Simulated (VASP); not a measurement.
Calculation: LDA (Ceperley-Alder, Perdew-Zunger), VASP's LDA PAW potentials (set 64) (plane waves; VASP 6.6.1).

Input for VASP

File KPOINTS:
```
K-points
0
Gamma
6 6 3
```

**POSCAR**
```
CdI2
1.0
  2.0964239300  -3.6311130394   0.0000000000
  2.0964239300   3.6311130394   0.0000000000
  0.0000000000   0.0000000000   6.7767390749
Cd I
1 2
Direct
  0.0000000000   0.0000000000   0.0000000000
  0.3333330000   0.6666670000   0.2480528723
  0.6666670000   0.3333330000   0.7519471277
```

### INCAR
```
! general
SYSTEM  = CdI2
PREC    = Accurate
ENCUT   = 520
LREAL   = .False.
LASPH   = .True.

! electronic loop
EDIFF   = 1E-6
NELM    = 100
ALGO    = Normal
LMAXMIX = 4

! smearing
ISMEAR  = 0
SIGMA   = 0.05

! ions
IBRION  = 2
NSW     = 60
ISIF    = 3
EDIFFG  = -0.02

! output
LWAVE   = .False.
LCHARG  = .False.
```

POTCAR, in this order: Cd I (LDA.64 set). Program: vasp_std.

What VASP printed:

OSZICAR:
```
...
DAV:   3    -0.733042896844E+01   -0.93878E+01   -0.93685E+01   703   0.695E+01
DAV:   4    -0.747991651140E+01   -0.14949E+00   -0.14947E+00   871   0.789E+00
DAV:   5    -0.748061809586E+01   -0.70158E-03   -0.70158E-03   743   0.517E-01    0.757E+00
DAV:   6    -0.720005339903E+01    0.28056E+00   -0.63934E-01   608   0.931E+00    0.601E+00
DAV:   7    -0.717160357052E+01    0.28450E-01   -0.22546E-01   691   0.333E+00    0.188E+00
DAV:   8    -0.716852463339E+01    0.30789E-02   -0.36167E-02   616   0.232E+00    0.443E-01
DAV:   9    -0.716826485987E+01    0.25977E-03   -0.25810E-03   664   0.595E-01    0.146E-01
DAV:  10    -0.716824478599E+01    0.20074E-04   -0.23500E-04   677   0.126E-01    0.364E-02
DAV:  11    -0.716824584257E+01   -0.10566E-05   -0.14343E-05   683   0.347E-02    0.143E-02
DAV:  12    -0.716824596787E+01   -0.12531E-06   -0.11606E-06   414   0.128E-02
   1 F= -.71682460E+01 E0= -.71682460E+01  d E =-.716825E+01
       N       E                     dE             d eps       ncg     rms          rms(c)
DAV:   1    -0.718129757475E+01   -0.13052E-01   -0.28369E-01   588   0.540E+00    0.767E-01
DAV:   2    -0.717086519498E+01    0.10432E-01   -0.27695E-02   586   0.211E+00    0.262E-01
DAV:   3    -0.716947933444E+01    0.13859E-02   -0.35096E-03   630   0.490E-01    0.217E-01
DAV:   4    -0.716924104769E+01    0.23829E-03   -0.38747E-04   632   0.121E-01    0.605E-02
DAV:   5    -0.716922069035E+01    0.20357E-04   -0.10663E-04   627   0.122E-01    0.366E-02
DAV:   6    -0.716922033020E+01    0.36014E-06   -0.13254E-05   659   0.418E-02    0.561E-03
DAV:   7    -0.716922000974E+01    0.32046E-06   -0.11522E-06   318   0.110E-02
   2 F= -.71692200E+01 E0= -.71692200E+01  d E =-.974042E-03
       N       E                     dE             d eps       ncg     rms          rms(c)
DAV:   1    -0.717218394545E+01   -0.29636E-02   -0.68577E-02   589   0.267E+00    0.380E-01
DAV:   2    -0.716966678823E+01    0.25172E-02   -0.66512E-03   586   0.104E+00    0.131E-01
DAV:   3    -0.716933168508E+01    0.33510E-03   -0.83687E-04   630   0.241E-01    0.109E-01
DAV:   4    -0.716927223781E+01    0.59447E-04   -0.95490E-05   631   0.591E-02    0.302E-02
DAV:   5    -0.716926719361E+01    0.50442E-05   -0.26661E-05   625   0.609E-02    0.176E-02
DAV:   6    -0.716926708916E+01    0.10445E-06   -0.32728E-06   461   0.211E-02
   3 F= -.71692671E+01 E0= -.71692671E+01  d E =-.102112E-02
       N       E                     dE             d eps       ncg     rms          rms(c)
DAV:   1    -0.717083740221E+01   -0.15702E-02   -0.65231E-02   581   0.198E+00    0.243E-01
DAV:   2    -0.717013370790E+01    0.70369E-03   -0.37664E-03   687   0.647E-01    0.726E-02
DAV:   3    -0.717000898804E+01    0.12472E-03   -0.28220E-04   702   0.140E-01    0.537E-02
DAV:   4    -0.716998197739E+01    0.27011E-04   -0.37786E-05   629   0.400E-02    0.198E-02
DAV:   5    -0.716997948841E+01    0.24890E-05   -0.67602E-06   634   0.249E-02    0.983E-03
DAV:   6    -0.716997952620E+01   -0.37786E-07   -0.80846E-07   301   0.912E-03
   4 F= -.71699795E+01 E0= -.71699795E+01  d E =-.712437E-03
       N       E                     dE             d eps       ncg     rms          rms(c)
DAV:   1    -0.717611553340E+01   -0.61360E-02   -0.40907E-01   579   0.496E+00    0.606E-01
DAV:   2    -0.717167906638E+01    0.44365E-02   -0.23660E-02   679   0.162E+00    0.180E-01
DAV:   3    -0.717089808186E+01    0.78098E-03   -0.17843E-03   695   0.353E-01    0.133E-01
DAV:   4    -0.717073193159E+01    0.16615E-03   -0.23577E-04   629   0.100E-01    0.488E-02
DAV:   5    -0.717071707983E+01    0.14852E-04   -0.40867E-05   706   0.620E-02    0.251E-02
DAV:   6    -0.717071734006E+01   -0.26024E-06   -0.51775E-06   646   0.217E-02
   5 F= -.71707173E+01 E0= -.71707173E+01  d E =-.145025E-02
       N       E                     dE             d eps       ncg     rms          rms(c)
DAV:   1    -0.717350941438E+01   -0.27923E-02   -0.92763E-02   578   0.264E+00    0.339E-01
DAV:   2    -0.717160462897E+01    0.19048E-02   -0.54650E-03   617   0.872E-01    0.151E-01
DAV:   3    -0.717123852085E+01    0.36611E-03   -0.61144E-04   644   0.199E-01    0.106E-01
DAV:   4    -0.717114457202E+01    0.93949E-04   -0.13784E-04   597   0.809E-02    0.334E-02
DAV:   5    -0.717113986411E+01    0.47079E-05   -0.16459E-05   691   0.411E-02    0.173E-02
DAV:   6    -0.717113996267E+01   -0.98555E-07   -0.35481E-06   463   0.218E-02
   6 F= -.71711400E+01 E0= -.71711400E+01  d E =-.422623E-03
       N       E                     dE             d eps       ncg     rms          rms(c)
DAV:   1    -0.717307661878E+01   -0.19368E-02   -0.77761E-02   578   0.242E+00    0.311E-01
DAV:   2    -0.717147748285E+01    0.15991E-02   -0.45744E-03   617   0.796E-01    0.137E-01
DAV:   3    -0.717116949084E+01    0.30799E-03   -0.51522E-04   641   0.182E-01    0.964E-02
DAV:   4    -0.717109108817E+01    0.78403E-04   -0.11495E-04   599   0.740E-02    0.308E-02
DAV:   5    -0.717108716192E+01    0.39262E-05   -0.13993E-05   688   0.377E-02    0.156E-02
DAV:   6    -0.717108723493E+01   -0.73008E-07   -0.30308E-06   448   0.202E-02
   7 F= -.71710872E+01 E0= -.71710872E+01  d E =-.369895E-03
       N       E                     dE             d eps       ncg     rms          rms(c)
DAV:   1    -0.717179420130E+01   -0.70704E-03   -0.24662E-02   578   0.136E+00    0.173E-01
DAV:   2    -0.717129067207E+01    0.50353E-03   -0.14477E-03   617   0.448E-01    0.766E-02
DAV:   3    -0.717119372673E+01    0.96945E-04   -0.16419E-04   641   0.103E-01    0.536E-02
DAV:   4    -0.717116943015E+01    0.24297E-04   -0.35700E-05   600   0.415E-02    0.169E-02
DAV:   5    -0.717116819699E+01    0.12332E-05   -0.44587E-06   580   0.217E-02    0.855E-03
DAV:   6    -0.717116821457E+01   -0.17589E-07   -0.98537E-07   292   0.119E-02
   8 F= -.71711682E+01 E0= -.71711682E+01  d E =-.450875E-03
       N       E                     dE             d eps       ncg     rms          rms(c)
DAV:   1    -0.717255943699E+01   -0.13912E-02   -0.60197E-02   582   0.184E+00    0.213E-01
DAV:   2    -0.717177844604E+01    0.78099E-03   -0.19073E-03   613   0.497E-01    0.955E-02
DAV:   3    -0.717154177052E+01    0.23668E-03   -0.29000E-04   689   0.136E-01    0.605E-02
DAV:   4    -0.717147965099E+01    0.62120E-04   -0.10588E-04   641   0.832E-02    0.139E-02
DAV:   5    -0.717147912276E+01    0.52823E-06   -0.79622E-06   654   0.274E-02
   9 F= -.71714791E+01 E0= -.71714791E+01  d E =-.310908E-03
       N       E                     dE             d eps       ncg     rms          rms(c)
DAV:   1    -0.717873606427E+01   -0.72564E-02   -0.38757E-01   582   0.467E+00    0.540E-01
DAV:   2    -0.717370581070E+01    0.50303E-02   -0.12339E-02   629   0.126E+00    0.241E-01
DAV:   3    -0.717218144500E+01    0.15244E-02   -0.18994E-03   673   0.350E-01    0.152E-01
DAV:   4    -0.717179207241E+01    0.38937E-03   -0.67219E-04   656   0.210E-01    0.352E-02
DAV:   5    -0.717178866276E+01    0.34097E-05   -0.49317E-05   616   0.686E-02    0.236E-02
DAV:   6    -0.717178830747E+01    0.35529E-06   -0.44062E-06   656   0.165E-02
  10 F= -.71717883E+01 E0= -.71717883E+01  d E =-.620093E-03
       N       E                     dE             d eps       ncg     rms          rms(c)
DAV:   1    -0.717183308935E+01   -0.44427E-04   -0.24320E-03   578   0.369E-01    0.433E-02
DAV:   2    -0.717180102794E+01    0.32061E-04   -0.77580E-05   605   0.102E-01    0.199E-02
DAV:   3    -0.717179144491E+01    0.95830E-05   -0.11534E-05   679   0.276E-02    0.126E-02
DAV:   4    -0.717178884328E+01    0.26016E-05   -0.42562E-06   613   0.170E-02    0.277E-03
DAV:   5    -0.717178881458E+01    0.28697E-07   -0.31021E-07   292   0.567E-03
  11 F= -.71717888E+01 E0= -.71717888E+01  d E =-.620600E-03
```

OUTCAR:
```
------------------------ aborting loop because EDIFF is reached ----------------------------------------
  FORCE on cell =-STRESS in cart. coord.  units (eV):
  Direction    XX          YY          ZZ          XY          YZ          ZX
  --------------------------------------------------------------------------------------
  Total       -0.0480968     -0.0480968     -0.0129627     -0.0000000     -0.0000000      0.0000000
  in kB       -0.7609905     -0.7609906     -0.2050960     -0.0000000     -0.0000000      0.0000000
  external PRESSURE =      -0.5756924 kB  Pullay stress =       0.0000000 kB
  volume of cell :      101.26
      direct lattice vectors                 reciprocal lattice vectors
     2.089398190 -3.618944098  0.000000000     0.239303357 -0.138161847 -0.000000000
     2.089398190  3.618944098 -0.000000000     0.239303357  0.138161847  0.000000000
     0.000000000 -0.000000000  6.695989896    -0.000000000  0.000000000  0.149343117
  FREE ENERGIE OF THE ION-ELECTRON SYSTEM (eV)
  ---------------------------------------------------
  free  energy   TOTEN  =        -7.1717888146 eV

  energy  without entropy=       -7.1717888146  energy(sigma->0) =       -7.17178881

 reached required accuracy - stopping structural energy minimisation
```
(Selected blocks of OUTCAR.)

CONTCAR:
```
CdI2
   1.00000000000000
     2.0893981899696570   -3.6189440978145657    0.0000000000000000
     2.0893981899696570    3.6189440978145657   -0.0000000000000000
     0.0000000000000000   -0.0000000000000000    6.6959898957109107
  Cd              I
     1     2
Direct
     0.0000000000000000    0.0000000000000000    0.0000000000000000
     0.3333330000000032    0.6666669999999968    0.2523038134319083
     0.6666669999999968    0.3333330000000032    0.7476961865680916
```

OUTCAR:
```
 val. band max:        2.3780598434   @ k =   0.1667   0.0000   0.0000

 cond. band min:       4.6451969048   @ k =   0.5000   0.0000   0.3333


 Fermi energy:         2.6365732637

 k-point     1 :       0.0000    0.0000    0.0000
  band No.  band energies     occupation
      1     -10.0376      2.00000
      2      -9.1998      2.00000
      3      -5.3202      2.00000
      4      -5.3202      2.00000
      5      -5.1930      2.00000
      6      -5.0859      2.00000
      7      -5.0859      2.00000
      8      -1.6839      2.00000
      9       2.0575      2.00000
     10       2.0575      2.00000
     11       2.2221      2.00000
     12       2.2221      2.00000
     13       2.2899      2.00000
     14       4.7803      0.00000
     15       6.6273      0.00000
     16       8.6168      0.00000
     17       8.6169      0.00000

 k-point     2 :       0.1667    0.0000    0.0000
  band No.  band energies     occupation
      1      -9.8863      2.00000
      2      -9.1819      2.00000
      3      -5.2978      2.00000
      4      -5.2489      2.00000
      5      -5.1566      2.00000
      6      -5.0925      2.00000
      7      -5.0806      2.00000
      8      -1.5428      2.00000
      9       0.7472      2.00000
     10       1.4316      2.00000
     11       1.5408      2.00000
     12       2.3206      2.00000
     13       2.3781      2.00000
     14       5.7022      0.00000
     15       7.3271      0.00000
     16       8.1117      0.00000
     17       8.9354      0.00000

 k-point     3 :       0.3333   -0.0000    0.0000
  band No.  band energies     occupation
      1      -9.5319      2.00000
      2      -9.1626      2.00000
      3      -5.2751      2.00000
      4      -5.1894      2.00000
      5      -5.0951      2.00000
      6      -5.0434      2.00000
      7      -4.9984      2.00000
      8      -1.4639      2.00000
      9      -0.3829      2.00000
     10       0.2756      2.00000
     11       0.9411      2.00000
...
```

Unless said otherwise, spin-orbit coupling is left out, though it shifts the bands of the heavy elements here.

The compound is CdI2 in the 1T layered structure. This run relaxes it. Symmetry was kept, so distortions that lower it aren't found. The start is the result of an earlier pass.
